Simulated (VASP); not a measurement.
These are PBE GGA, VASP's PBE PAW potentials (set 64) (plane waves; VASP) values and carry that method's errors.

A VASP calculation is set up with these files.

### POSCAR
```
Ag
1
    0.0000000000     2.0705759246     2.0912816838
    2.0705759246     0.0000000000     2.0912816838
    2.0705759246     2.0705759246     0.0000000000
Ag
1
Direct
  0.0000000000   0.0000000000   0.0000000000
```

INCAR:
```
SYSTEM = Ag
PREC = Accurate
ENCUT = 480
EDIFF = 1E-7
NELM = 100
ALGO = Normal
LREAL = .FALSE.
LASPH = .TRUE.
ISMEAR = 1
SIGMA = 0.1
GGA = PE
LMAXMIX = 4
LWAVE = .FALSE.
LCHARG = .FALSE.
ISIF = 2
```

KPOINTS:
```
Automatic mesh
0
Gamma
14 14 14
0 0 0
```

POTCAR, in this order: Ag (PBE.64 set). Program: vasp_std.

The run wrote:

**OUTCAR**
```
 ion  position               nearest neighbor table
   1  0.000  0.000  0.000-
  LATTYP: Found a body centered tetragonal cell.
 ALAT       =     2.9282365545
 C/A-ratio  =     1.4283556980
 Subroutine PRICEL returns:
 Original cell was already a primitive cell.
 Subroutine GETGRP returns: Found 16 space group operations
The static configuration has the point symmetry D_4h.
The dynamic configuration has the point symmetry D_4h.
 Subroutine INISYM returns: Found 16 space group operations
 Subroutine IBZKPT returns following result:
 Found    244 irreducible k-points:

 Following reciprocal coordinates:
            Coordinates               Weight
  0.000000  0.000000  0.000000      1.000000
  0.071429 -0.000000  0.000000      8.000000
  0.142857  0.000000  0.000000      8.000000
  0.214286 -0.000000  0.000000      8.000000
  0.285714  0.000000  0.000000      8.000000
  0.357143 -0.000000  0.000000      8.000000
  0.428571 -0.000000  0.000000      8.000000
  0.500000 -0.000000  0.000000      4.000000
  0.071429  0.071429  0.000000      2.000000
...
```

File OSZICAR:
```
       N       E                     dE             d eps       ncg     rms          rms(c)
DAV:   1     0.409482183130E+02    0.40948E+02   -0.54517E+03  4608   0.103E+03
DAV:   2    -0.262272836195E+01   -0.43571E+02   -0.41582E+02  4514   0.197E+02
DAV:   3    -0.295667201873E+01   -0.33394E+00   -0.33384E+00  5071   0.211E+01
DAV:   4    -0.295730897928E+01   -0.63696E-03   -0.63695E-03  4956   0.884E-01
DAV:   5    -0.295731317679E+01   -0.41975E-05   -0.41985E-05  4906   0.653E-02    0.458E+00
DAV:   6    -0.272566497976E+01    0.23165E+00   -0.11364E+00  4483   0.115E+01    0.306E+00
DAV:   7    -0.271933372088E+01    0.63313E-02   -0.76442E-03  4702   0.978E-01    0.175E+00
DAV:   8    -0.271687336158E+01    0.24604E-02   -0.67865E-04  4572   0.263E-01    0.615E-02
DAV:   9    -0.271688180604E+01   -0.84445E-05   -0.67924E-06  5119   0.251E-02    0.136E-02
DAV:  10    -0.271688842003E+01   -0.66140E-05   -0.38655E-06  4727   0.247E-02    0.423E-03
DAV:  11    -0.271688811914E+01    0.30089E-06   -0.65080E-08  3634   0.270E-03    0.385E-04
DAV:  12    -0.271688807197E+01    0.47171E-07   -0.53509E-09  2317   0.820E-04
   1 F= -.27168881E+01 E0= -.27167263E+01  d E =-.485405E-03
```

**OUTCAR**
```
------------------------ aborting loop because EDIFF is reached ----------------------------------------
  FORCE on cell =-STRESS in cart. coord.  units (eV):
  Direction    XX          YY          ZZ          XY          YZ          ZX
  --------------------------------------------------------------------------------------
  Total       -0.0433742     -0.0433742     -0.0649625      0.0000000      0.0000000     -0.0000000
  in kB       -3.8754031     -3.8754031     -5.8042810      0.0000000      0.0000000     -0.0000000
  external PRESSURE =      -4.5183624 kB  Pullay stress =       0.0000000 kB
  volume of cell :       17.93
      direct lattice vectors                 reciprocal lattice vectors
     0.000000000  2.070575925  2.091281684    -0.241478708  0.241478708  0.239087830
     2.070575925  0.000000000  2.091281684     0.241478708 -0.241478708  0.239087830
     2.070575925  2.070575925  0.000000000     0.241478708  0.241478708 -0.239087830
 POSITION                                       TOTAL-FORCE (eV/Angst)
 -----------------------------------------------------------------------------------
      0.00000      0.00000      0.00000         0.000000      0.000000     -0.000000
 -----------------------------------------------------------------------------------
    total drift:                               -0.000000      0.000000     -0.000000
  FREE ENERGIE OF THE ION-ELECTRON SYSTEM (eV)
  ---------------------------------------------------
  free  energy   TOTEN  =        -2.7168880720 eV

  energy  without entropy=       -2.7164026669  energy(sigma->0) =       -2.71672627
```
(Selected blocks of OUTCAR.)

The compound is Ag in the fcc structure. This cell was strained or had an atom moved on purpose.
